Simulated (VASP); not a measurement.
## LiGeN: single point with PBE

Crystal: LiGeN.

```
Li Ge N
1.0
     2.60805   -1.50608    0.00000
     2.60805    1.50608    0.00000
    -0.01454    0.00000    4.72990
Li Ge N
1 1 1
Direct
  0.84433 0.84433 0.01030
  0.17589 0.17589 0.53028
  0.50980 0.50980 0.74302
```

The cell was built by a generator and needn't be a form met in nature.

```yaml
Program: VASP 6.6.1
Task: single point
Functional: PBE
Potentials_or_basis: VASP PAW PBE potentials, release 64 (Li_sv, Ge_d, N)
Cutoff: 520 eV
k_mesh: 8 × 8 × 4
Occupations: gaussian, width 0.02 eV
Spin: no spin polarisation
```

| Quantity | Value |
| --- | --- |
| Largest force | 0.003 eV/Å |
| Band gap on the k mesh | 1.27 eV, indirect (least direct gap 2.11 eV) |

Forces in eV/Å, atoms in the order of the input:
```
Li  -0.003  0.000 -0.001
Ge   0.002  0.000  0.000
N    0.001  0.000  0.001
```

Levels at points of the mesh, in eV from the valence-band top:
```
           k point  band 9  band 10  band 11  band 12  band 13  band 14
(0.00, 0.00, 0.00)   -2.31    -1.02    -1.02     3.64     7.60     8.25
(0.50, 0.00, 0.00)   -3.44    -2.61    -0.85     1.27     5.21     6.19
(0.50, 0.50, 0.00)   -3.44    -2.61    -0.85     1.29     5.20     6.14
(0.00, 0.00, 0.50)   -1.01    -1.01    -0.24     2.62     7.10     8.46
(0.50, 0.00, 0.50)   -4.15    -2.56    -1.22     2.38     5.33     7.46
(0.50, 0.50, 0.50)   -4.14    -2.56    -1.22     2.36     5.35     7.46
```

It took 13 s on 4 MPI ranks on Intel(R) Xeon(R) Platinum 8488C (Sapphire Rapids), on a shared host, peak memory 0.17 GiB a rank.

 A k mesh can miss the band edges.
